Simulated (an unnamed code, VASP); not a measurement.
**Cu (Cu strained to the junction's net): VASP beside the unnamed code**

Wanted: the spread between two codes on one cell, functional and k mesh. The structure shown is the end of the unnamed-code relaxation below.

Main program and level: unnamed code; plane waves, with VASP 6.6.1 beside it; single point at PBE.

### Step 1. The structure

The structure is cubic, space group Fm-3m (No. 225). Conventional cell: a = 3.628 Å, b = 3.628 Å, c = 3.628 Å, α = 90.00°, β = 90.00°, γ = 90.00°. Cu has 12 Cu at 2.56 to 2.57 Å nearest. That group holds within 0.01 Å; judged at 0.001 Å it is I4/mmm (No. 139).

### Step 2. The unnamed code: relaxation, PBE

The unnamed code runs on its default PAW (the set named soft_2) files.

This run makes the geometry at which the two programs are then compared.

input.yaml

```yaml
crystal:
  lattice:
    - [2.567, 0.0, 0.0]
    - [0.0, 2.567, 0.0]
    - [0.0, 0.0, 3.6297996498]
  atoms:
    - { symbol: Cu, position: [0.0, 0.0, 0.0] }
    - { symbol: Cu, position: [0.5, 0.5, 0.5] }
kpoints:
  mp_grid: { grid: [14, 14, 9] }
scf:
  occupations: { method: fermi_dirac, width: 0.1 }
  max_iter: 150
hamiltonian:
  xc: pbe
relax:
  f_tol: 0.01
  max_steps: 40
  cell: { fix: [a, b, angles] }
```

The run is started by

```sh
> dft run input.yaml --threads 4 --pin off --max-ram 12288MiB --backend cpu --events-out ev --progress --plain --runs-dir out
```

Numbers of over 12 decimals in the logs are rounded to 6 here.

Log:

```text
Engine: dft, aarch64-unknown-linux-gnu
Pseudopotentials: kind: paw
Pseudopotential: Cu, paw, valence charge 19, recommended cutoff 420 eV (normal), Cu.paw
Functional definition: PBE
  parameter kappa = 0.804
  parameter beta = 0.066725
  exchange = pbe_x(kappa = kappa, mu = beta*pi^2/3)
  correlation = pbe_c(beta = beta)
Crystal: 2 atoms, lattice volume = 23.919 Å³
Basis set: ecut = 420 eV, 481 PW (Γ), exchange–correlation on 36×36×50 points (8 copies of the dense FFT grid, shifted against one another)
Bands: 23, of which v1, the nominal top of the filled ones, is band 19 counted from 1 (18 counted from 0)
Symmetry: 32 space group operations
Space group: I4/mmm (ITA 139), of the structure as read, at distance tolerance 2.9e-5 Å
k-points: 180 of 1764
Non-local potential: Cu, projectors of the file, l = 0: 3, l = 1: 2, l = 2: 3, l = 3: 1
PAW form: soft (Blöchl's): semilocal exchange-correlation on the pseudo side does not see the compensation charge
PAW one-centre angular grid: Cu, 590 points (default); XC on 64 Gauss nodes
Initial density: superposition of atomic densities (neutral atoms: chi_scale 0, normalization atom), corrected by the library's trained network
Initial wavefunctions: pseudopotential atomic-orbital guess
Functional: x = pbe(κ = 0.804, μ = 0.219515), c = pbe(β = 0.066725)
SCF iter   1: F=—  HF=-13250.359682 eV  |F-HF|=—  |Δ(HF+E_count)|=         —  Δρ=7.13e-4  dr2=2.55e-5  ethr=1.77e-3  ⟨swp⟩=4.9  Hψ=15039  notcnv=0
preconditioner: auto → none  [metal: Δε(μ)=0.121 eV  Ē_g=10.628 eV  σ=0.100 eV  W_gap=0.29  n_scr=6 (ndim 8)  ℏωp=35.6 eV  f_vac=0.000  D(μ)=0.56/eV (n_scr^D=2)  sad-step TF]
SCF iter   2: F=—  HF=-13250.360012 eV  |F-HF|=—  |Δ(HF+E_count)|=   3.30e-4  Δρ=4.85e-4  dr2=2.04e-5  ethr=6.71e-8  ⟨swp⟩=3.1  Hψ=11358  notcnv=0
SCF iter   3: F=—  HF=-13250.360039 eV  |F-HF|=—  |Δ(HF+E_count)|=   2.70e-5  Δρ=1.83e-4  dr2=1.96e-6  ethr=5.37e-8  ⟨swp⟩=2.0  Hψ=6037  notcnv=0
iter 4 did not close the SCF: its close was put off for the readings that it lacked (scf_convergence_deferred on its scf_iter line)
SCF iter   4: F=-13250.360044 eV  HF=-13250.360044 eV  |F-HF|=9.44e-8  |Δ(HF+E_count)|=   4.94e-6  Δρ=2.53e-5  dr2=4.48e-8  ethr=5.15e-9  ⟨swp⟩=2.0  Hψ=6115  notcnv=0
iter 5 did not close the SCF: its close was put off for the readings that it lacked (scf_convergence_deferred on its scf_iter line)
SCF iter   5: F=-13250.360044 eV  HF=-13250.360044 eV  |F-HF|=2.31e-10  |Δ(HF+E_count)|=   1.01e-7  Δρ=3.42e-6  dr2=5.44e-10  ethr=1.18e-10  ⟨swp⟩=2.1  Hψ=5943  notcnv=0
SCF iter   6: F=-13250.360044 eV  HF=-13250.360044 eV  |F-HF|=9.09e-12  |Δ(HF+E_count)|=   1.08e-9  Δρ=2.59e-7  dr2=8.84e-12  ethr=1.43e-12  ⟨swp⟩=1.8  Hψ=12656  notcnv=0
SCF 1 converged in 6 iterations: F = -13250.360044 eV  dr2 = 8.84e-12
  greatest PAW one-centre occupation: 1.000 electrons in one spin orbital (limit 2), on the Cu atom at site 1 (counted from 0), in its partial waves of l = 0
relax step   1: F+E_penalty+E_count = -13250.36004403 eV  Δ(F+E_penalty+E_count) = +0.000e0 eV  max|allowed force component| = 1.509e-29 eV/Å  Δτ_max = 0.0000 Å  P = -0.041 GPa  Ω = 23.919 Å³  fix = [a, b, alpha, beta, gamma]  reactions: a +0.088, b +0.088 GPa  (6 SCF iters, dr2 threshold 1.00e-7 eV, accepted)
[...]
relax step   2: F+E_penalty+E_count = -13250.36007876 eV  Δ(F+E_penalty+E_count) = -3.473e-5 eV  max|allowed force component| = 9.023e-30 eV/Å  Δτ_max = 0.0000 Å  P = +0.048 GPa  Ω = 23.903 Å³  energy of the carried Pulay correction = +1.158e-5 eV  fix = [a, b, alpha, beta, gamma]  reactions: a +0.165, b +0.165 GPa  (6 SCF iters, dr2 threshold 2.00e-7 eV, accepted)
[...]
relax step   3: F+E_penalty+E_count = -13250.36011184 eV  Δ(F+E_penalty+E_count) = -3.308e-5 eV  max|allowed force component| = 4.363e-30 eV/Å  Δτ_max = 0.0000 Å  P = +0.193 GPa  Ω = 23.879 Å³  energy of the carried Pulay correction = +3.037e-5 eV  fix = [a, b, alpha, beta, gamma]  reactions: a +0.289, b +0.289 GPa  (6 SCF iters, dr2 threshold 8.66e-8 eV, accepted)
[...]
relax step   4: F+E_penalty+E_count = -13250.36007727 eV  Δ(F+E_penalty+E_count) = +3.457e-5 eV  max|allowed force component| = 5.226e-30 eV/Å  Δτ_max = 0.0000 Å  P = +0.196 GPa  Ω = 23.879 Å³  fix = [a, b, alpha, beta, gamma]  reactions: a +0.291, b +0.291 GPa  stress off target by 5.25e-3 GPa on what of the cell is left free  SCF on the basis re-selected at this cell (its energy is not comparable with the rows above)  (8 SCF iters)
basis re-selected at this cell: Δ(F+E_penalty+E_count) = +3.457e-5 eV, ΔP = +0.003 GPa vs the last step (what re-selecting the basis moved, of the pressure what is left beyond the Pulay correction that the steps carried, after the strain that the cell walked since its last selection, with what the two solves' SCF thresholds leave and, on support functions, any second-order correction that the steps lacked; it is no m [...]
SCF converged after 8 iterations
Free energy (F): -13250.360077 eV
Harris-Foulkes:  -13250.360077 eV  (|F-HF|=3.64e-12)
Internal energy: -13250.341105 eV  (E = F + TS)
E sigma→0 (E₀):  -13250.350591 eV
Entropy (-TS):   -0.018972 eV (-9.486 meV/atom)
Fermi energy:    16.526661 eV
--- Per-component energies (eV) ---
  E_band       = -726.472369
  E_kinetic    = 599.614075
  E_local      = -8140.487833  (includes V_loc(G=0)·N_el)
  E_nonlocal   = 779.700344
  E_hartree    = 3584.749395
  E_xc         = -178.995217
  E_vxc        = -230.981350  (∫ρ·V_xc dr)
  E_paw        = -3325.827260  (= ΣΔE_a)
  E_vpaw       = -903.816925  (= ΣTr[D̂ρ^β])
  E_aug_tail   = 0.000530  (compensation charges beyond the density's cutoff)
  E_ewald      = -6569.095139
  E_smearing   = -0.018972  (= −TS)
  E_closure    = -0.000000  (closes the sum)
  Σ components = -13250.360077   (vs F -13250.360077, Δ=0.00e0)
--- Forces (eV/Å), atoms counted from 1 ---
  atom   1  Cu    -0.00000000     0.00000000     0.00000000
  atom   2  Cu    -0.00000000    -0.00000000     0.00000000
  max |Σ_I F_I| component: 1.77e-29 eV/Å
--- Stress (GPa, compression-positive) ---
        0.290845       0.000000      -0.000000
        0.000000       0.290845      -0.000000
       -0.000000      -0.000000       0.005254
  P = ⅓ Tr σ = 0.1956 GPa (1.956 kbar)
--- Relaxed structure (3 steps of the walk, 3 accepted, 1 SCFs on fresh bases) ---
  F+E_penalty+E_count = -13250.36007727 eV   max|allowed force component| = 5.226e-30 eV/Å   (the final SCF, on the basis selected at the relaxed cell)
  cell:  # Å, volume = 23.8786 Å³
    - [2.567, 0, 0]
    - [0, 2.567, 0]
    - [0, 0, 3.623743]
  atoms:
    - { symbol: Cu, position: [0.0, 0.0, 0.0] }
    - { symbol: Cu, position: [0.5, 0.5, 0.5] }
```

Wall time 5.8 s (4 threads of Arm Neoverse V1, shared host); peak memory 0.38 GiB.

### Step 3. VASP: single point, PBE

The same cell, functional, mesh and smearing now go to VASP, with its own data sets and cutoff.

Lines of VASP's logs that name or quote its potential files are left out.

INCAR

```
SYSTEM = Cu
PREC = Accurate
ENCUT = 400
EDIFF = 1E-06
NELM = 100
ISMEAR = -1
SIGMA = 0.1
LREAL = .FALSE.
ALGO = Normal
GGA = PE
NBANDS = 17
LASPH = .TRUE.
LORBIT = 11
LWAVE = .FALSE.
LCHARG = .FALSE.
KPAR = 4
ISIF = 2
```

POSCAR

```
Cu
1.0
    2.5670000000      0.0000000000      0.0000000000
    0.0000000000      2.5670000000      0.0000000000
    0.0000000000      0.0000000000      3.6237429094
Cu
2
Direct
    0.0000000000      0.0000000000      0.0000000000
    0.5000000000      0.5000000000      0.5000000000
```

KPOINTS

```
Automatic mesh
0
Gamma
14 14 9
0 0 0
```

Potentials, in the order of the species: Cu (PBE family, release 64).

The run is started by

```sh
> mpirun -np 4 vasp_std
```

Log:

```text
[banner, memory and clock lines left out]
running    4 mpi-ranks, on    1 nodes
 distrk:  each k-point on    1 cores,    4 groups
 distr:  one band on    1 cores,    1 groups

 POSCAR found type information on POSCAR Cu
 POSCAR found :  1 types and       2 ions
 LDA part: xc-table for (Slater+PW92), standard interpolation
 POSCAR, INCAR and KPOINTS ok, starting setup
 FFT: planning ... GRIDC
 FFT: planning ... GRID_SOFT
 FFT: planning ... GRID
 WAVECAR not read
 entering main loop
       N       E                     dE             d eps       ncg     rms          rms(c)
DAV:   1     0.108013486362E+03    0.10801E+03   -0.91417E+03  6768   0.191E+03
DAV:   2    -0.517388898729E+01   -0.11319E+03   -0.10780E+03  6131   0.270E+02
DAV:   3    -0.922905643941E+01   -0.40552E+01   -0.39516E+01  7111   0.754E+01
DAV:   4    -0.926591209233E+01   -0.36856E-01   -0.36840E-01  7521   0.711E+00
DAV:   5    -0.926645643495E+01   -0.54434E-03   -0.54433E-03  7674   0.739E-01    0.108E+01
DAV:   6    -0.822069163009E+01    0.10458E+01   -0.12569E+01  6458   0.101E+02    0.563E+00
DAV:   7    -0.749188219629E+01    0.72881E+00   -0.24281E+00  6474   0.417E+01    0.744E-01
DAV:   8    -0.747356078019E+01    0.18321E-01   -0.19031E-02  7969   0.196E+00    0.497E-01
DAV:   9    -0.746918733398E+01    0.43734E-02   -0.80176E-03  7022   0.254E+00    0.230E-02
DAV:  10    -0.746921956954E+01   -0.32236E-04   -0.19110E-04  7427   0.166E-01    0.581E-03
DAV:  11    -0.746922003625E+01   -0.46671E-06   -0.24996E-06  7265   0.228E-02
   1 F= -.74692200E+01 E0= -.74598340E+01  d E =-.187720E-01
```

OUTCAR, selected parts (step 3):

```text
ion  position               nearest neighbor table
   1  0.000  0.000  0.000-   2 2.56   2 2.56   2 2.56   2 2.56   2 2.56   2 2.56   2 2.56   2 2.56

  LATTYP: Found a simple tetragonal cell.
 ALAT       =     2.5670000000
 C/A-ratio  =     1.4116645537

 Subroutine GETGRP returns: Found 16 space group operations
 (whereof 16 operations were pure point group operations)

The static configuration has the point symmetry D_4h.

 Found    180 irreducible k-points:

   k-points           NKPTS =    180   k-points in BZ     NKDIM =    180   number of bands    NBANDS=     17

   dimension x,y,z NGX =    18 NGY =   18 NGZ =   24
   dimension x,y,z NGXF=    36 NGYF=   36 NGZF=   48

   ENCUT  =  400.0 eV  29.40 Ry    5.42 a.u.   4.19  4.19  5.91*2*pi/ulx,y,z

   NELECT =      22.0000    total number of electrons

 k-points in reciprocal lattice and weights: Automatic mesh
   0.00000000  0.00000000  0.00000000       0.001
   0.07142857  0.00000000  0.00000000       0.002
   0.14285714  0.00000000  0.00000000       0.002
   0.21428571  0.00000000  0.00000000       0.002
   0.28571429  0.00000000  0.00000000       0.002
   0.35714286  0.00000000  0.00000000       0.002
   0.42857143  0.00000000  0.00000000       0.002
   0.50000000  0.00000000  0.00000000       0.001
   0.07142857  0.07142857  0.00000000       0.002
[...]
0.50000000  0.42857143  0.44444444       0.005
   0.50000000  0.50000000  0.44444444       0.001

 average (electrostatic) potential at core
       1 -63.8104       2 -63.8104

 E-fermi :   7.4347

 k-point     1 :       0.0000    0.0000    0.0000
  band No.  band energies     occupation
    ...
      7       5.2608      2.00000
      8       5.2686      2.00000
      9       5.8056      2.00000
     10       5.9629      2.00000
     11       5.9629      2.00000
     12       8.9812      0.00000
     13      14.5180      0.00000
     14      20.4181      0.00000
     15      20.4181      0.00000
     16      24.8918      0.00000
    ...

 k-point     2 :       0.0714    0.0000    0.0000
  band No.  band energies     occupation
    ...
      7       5.2405      2.00000
      8       5.2707      2.00000
      9       5.7638      2.00000
     10       5.7719      2.00000
     11       5.9468      2.00000
     12       9.2987      0.00000
     13      14.5634      0.00000
     14      19.1050      0.00000
     15      20.5949      0.00000
     16      25.5347      0.00000
    ...

 k-point     3 :       0.1429    0.0000    0.0000
  band No.  band energies     occupation
    ...
      7       5.1826      2.00000
      8       5.2883      2.00000
      9       5.3584      2.00000
     10       5.6484      2.00000
     11       5.8988      2.00000
     12      10.0920      0.00000
     13      14.7002      0.00000
     14      16.7603      0.00000
     15      21.1146      0.00000
     16      26.0477      0.00000
    ...

  Total        0.0456750      0.0456750      0.0040199      0.0000000     -0.0000000      0.0000000
  in kB        3.0646456      3.0646456      0.2697211      0.0000000     -0.0000000      0.0000000
  external PRESSURE =       2.1330041 kB  Pullay stress =       0.0000000 kB

  energy-cutoff  :      400.00
  volume of cell :       23.88
      direct lattice vectors                 reciprocal lattice vectors
     2.567000000  0.000000000  0.000000000     0.389559797  0.000000000  0.000000000
     0.000000000  2.567000000  0.000000000     0.000000000  0.389559797  0.000000000
     0.000000000  0.000000000  3.623742909     0.000000000  0.000000000  0.275957767

 POSITION                                       TOTAL-FORCE (eV/Angst)
 -----------------------------------------------------------------------------------
      0.00000      0.00000      0.00000        -0.000000     -0.000000      0.000000
      1.28350      1.28350      1.81187         0.000000      0.000000      0.000000
 -----------------------------------------------------------------------------------
    total drift:                                0.000000     -0.000000     -0.000000

  FREE ENERGIE OF THE ION-ELECTRON SYSTEM (eV)
  ---------------------------------------------------
  free  energy   TOTEN  =        -7.4692200363 eV

  energy  without entropy=       -7.4504479938  energy(sigma->0) =       -7.45983402

 total charge
# of ion       s       p       d       tot
------------------------------------------
    1        0.444   0.375   9.170   9.989
    2        0.444   0.375   9.170   9.989
--------------------------------------------------
tot          0.888   0.750  18.341  19.979

[... 3 further parts left out ...]
```

The run ends at a pressure of 0.21 GPa.

### Step 4. Comparison

Known differences besides the potentials themselves: the data sets hold 38 valence electrons in the unnamed code (default PAW (the set named soft_2) files) and 22 in VASP; the cutoff is 420 eV in the unnamed code and 400 eV in VASP; the unnamed code's pressure holds a Pulay correction, VASP's none. Total energies have different zeros and are not compared.

Both answers:

```csv
quantity,unnamed code,VASP,difference
pressure (GPa),0.20,0.21,-0.02
```

### Step 5. What came out

- difference in pressure (single point, PBE): -0.018 GPa

In words: The difference in pressure is -0.018 GPa (single point, PBE), within the 1 GPa picked in this series as the mark of a large difference. Such differences can come from data sets, numerical settings and the points named under the comparisons, not from the functional's error against experiment.

[Lines on the potential files, build, host, timing and source positions are cut from VASP's logs without a mark.]

[Logs are printed without paths, hosts, clocks, repeated set-up lines and the standing remarks that a program may print on its own settings, such as how far it seeks lower states.]

[Hosts, paths, dates, database ids (printed as entryN), source tags and the programs' standing remarks are cut or masked in the printed files.]
